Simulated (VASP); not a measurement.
These are PW91 GGA, VASP's PBE PAW potentials (set 64) (plane waves; VASP) values and carry that method's errors.

Input for VASP

**KPOINTS**
```
Regular mesh
0
gamma
  12 12 12
0 0 0
```

**POSCAR**
```
ZrN
1
    0.0000000000     2.2900000000     2.2900000000
    2.2900000000     0.0000000000     2.2900000000
    2.2900000000     2.2900000000     0.0000000000
Zr N
1 1
Direct
  0.0000000000   0.0000000000   0.0000000000
  0.5000000000   0.5000000000   0.5000000000
```

**INCAR**
```
GGA=91
SIGMA=0.1   ! width (eV)
ENCUT=520   ! plane-wave cut-off (eV)
LREAL=F
LMAXMIX=4   ! l cut-off of mixed one-centre charges
IBRION=2
NSW=60   ! most ionic steps
LASPH=T
EDIFFG=-0.01   ! ionic stop
ALGO=Normal
EDIFF=1E-6   ! SCF stop (eV)
SYSTEM=ZrN
LWAVE=F
ISMEAR=1   ! Methfessel-Paxton
NELM=100
LCHARG=F
ISIF=3
PREC=Accurate
```

POTCAR, in this order: Zr_sv N (PBE.64 set). Program: vasp_std.

Output of the run:

**OUTCAR**
```
 ion  position               nearest neighbor table
   1  0.000  0.000  0.000-   2 2.29   2 2.29   2 2.29   2 2.29   2 2.29   2 2.29
   2  0.500  0.500  0.500-   1 2.29   1 2.29   1 2.29   1 2.29   1 2.29   1 2.29
  LATTYP: Found a face centered cubic cell.
 ALAT       =     4.5800000000
 Subroutine PRICEL returns:
 Original cell was already a primitive cell.
 Subroutine GETGRP returns: Found 48 space group operations
The static configuration has the point symmetry O_h .
The dynamic configuration has the point symmetry O_h .
 Subroutine INISYM returns: Found 48 space group operations
 Subroutine IBZKPT returns following result:
 Found     72 irreducible k-points:

 Following reciprocal coordinates:
            Coordinates               Weight
  0.000000  0.000000  0.000000      1.000000
  0.083333  0.000000  0.000000      8.000000
  0.166667  0.000000  0.000000      8.000000
  0.250000  0.000000  0.000000      8.000000
  0.333333  0.000000  0.000000      8.000000
  0.416667  0.000000  0.000000      8.000000
  0.500000  0.000000  0.000000      4.000000
  0.083333  0.083333  0.000000      6.000000
  0.166667  0.083333  0.000000     24.000000
...
```

File OSZICAR:
```
       N       E                     dE             d eps       ncg     rms          rms(c)
DAV:   1     0.133038721293E+03    0.13304E+03   -0.95805E+03  1728   0.141E+03
DAV:   2    -0.170361483159E+02   -0.15007E+03   -0.14200E+03  2068   0.373E+02
DAV:   3    -0.237322734400E+02   -0.66961E+01   -0.65418E+01  2356   0.769E+01
DAV:   4    -0.240285738275E+02   -0.29630E+00   -0.29399E+00  2376   0.144E+01
DAV:   5    -0.240335902407E+02   -0.50164E-02   -0.50156E-02  2324   0.180E+00    0.224E+01
DAV:   6    -0.205351204489E+02    0.34985E+01   -0.18356E+01  2100   0.344E+01    0.930E+00
DAV:   7    -0.204608282805E+02    0.74292E-01   -0.12026E+00  2248   0.889E+00    0.643E+00
DAV:   8    -0.204466291049E+02    0.14199E-01   -0.23009E-01  2028   0.425E+00    0.102E+00
DAV:   9    -0.204387266869E+02    0.79024E-02   -0.64911E-02  2220   0.164E+00    0.435E-01
DAV:  10    -0.204383794041E+02    0.34728E-03   -0.43461E-03  1984   0.746E-01    0.226E-01
DAV:  11    -0.204383589770E+02    0.20427E-04   -0.34789E-04  2004   0.210E-01    0.360E-02
DAV:  12    -0.204383552429E+02    0.37341E-05   -0.64647E-06  2348   0.262E-02    0.621E-03
DAV:  13    -0.204383552794E+02   -0.36481E-07   -0.36279E-07  1176   0.645E-03
   1 F= -.20438355E+02 E0= -.20438608E+02  d E =-.204384E+02
       N       E                     dE             d eps       ncg     rms          rms(c)
DAV:   1    -0.205388964479E+02   -0.10054E+00   -0.38011E+00  1744   0.232E+01    0.410E+00
DAV:   2    -0.204491992311E+02    0.89697E-01   -0.24141E-01  1776   0.591E+00    0.130E+00
DAV:   3    -0.204293756768E+02    0.19824E-01   -0.11903E-01  2488   0.322E+00    0.598E-01
DAV:   4    -0.204308614400E+02   -0.14858E-02   -0.18967E-03  2116   0.542E-01    0.323E-01
DAV:   5    -0.204323141523E+02   -0.14527E-02   -0.11094E-03  2420   0.193E-01    0.148E-01
DAV:   6    -0.204328423109E+02   -0.52816E-03   -0.85892E-04  2748   0.182E-01    0.264E-02
DAV:   7    -0.204328439788E+02   -0.16679E-05   -0.13052E-05  1992   0.401E-02    0.102E-02
DAV:   8    -0.204328432558E+02    0.72301E-06   -0.12262E-06  1384   0.147E-02
   2 F= -.20432843E+02 E0= -.20433108E+02  d E =0.551202E-02
       N       E                     dE             d eps       ncg     rms          rms(c)
DAV:   1    -0.204862367662E+02   -0.53393E-01   -0.15750E+00  1740   0.148E+01    0.273E+00
DAV:   2    -0.204469071156E+02    0.39330E-01   -0.90292E-02  1756   0.366E+00    0.816E-01
DAV:   3    -0.204393819814E+02    0.75251E-02   -0.51003E-02  2488   0.206E+00    0.398E-01
DAV:   4    -0.204400895137E+02   -0.70753E-03   -0.83124E-04  2068   0.351E-01    0.223E-01
DAV:   5    -0.204407698847E+02   -0.68037E-03   -0.55021E-04  2516   0.135E-01    0.911E-02
DAV:   6    -0.204409893745E+02   -0.21949E-03   -0.33619E-04  2732   0.118E-01    0.157E-02
DAV:   7    -0.204409899541E+02   -0.57963E-06   -0.46543E-06  1928   0.239E-02
   3 F= -.20440990E+02 E0= -.20441246E+02  d E =-.263467E-02
```

### OUTCAR
```
------------------------ aborting loop because EDIFF is reached ----------------------------------------
  FORCE on cell =-STRESS in cart. coord.  units (eV):
  Direction    XX          YY          ZZ          XY          YZ          ZX
  --------------------------------------------------------------------------------------
  Total       -0.0025990     -0.0025990     -0.0025990     -0.0000000      0.0000000      0.0000000
  in kB       -0.1713422     -0.1713422     -0.1713422     -0.0000000      0.0000000      0.0000000
  external PRESSURE =      -0.1713422 kB  Pullay stress =       0.0000000 kB
  volume of cell :       24.30
      direct lattice vectors                 reciprocal lattice vectors
     0.000000000  2.299022091  2.299022091    -0.217483774  0.217483774  0.217483774
     2.299022091  0.000000000  2.299022091     0.217483774 -0.217483774  0.217483774
     2.299022091  2.299022091 -0.000000000     0.217483774  0.217483774 -0.217483774
  FREE ENERGIE OF THE ION-ELECTRON SYSTEM (eV)
  ---------------------------------------------------
  free  energy   TOTEN  =       -20.4409899541 eV

  energy  without entropy=      -20.4417594445  energy(sigma->0) =      -20.44124645

 reached required accuracy - stopping structural energy minimisation
```
(Selected blocks of OUTCAR.)

CONTCAR:
```
ZrN
   1.00000000000000
     0.0000000000000000    2.2990220912193537    2.2990220912193537
     2.2990220912193537    0.0000000000000000    2.2990220912193537
     2.2990220912193537    2.2990220912193537   -0.0000000000000000
  Zr              N
     1     1
Direct
     0.0000000000000000    0.0000000000000000    0.0000000000000000
     0.5000000000000000    0.5000000000000000    0.5000000000000000
```

The compound is ZrN in the rock salt structure. This run relaxes it. Symmetry was kept, so distortions that lower it aren't found. The electron count is odd and the run is not spin-polarised, which forces a metal.
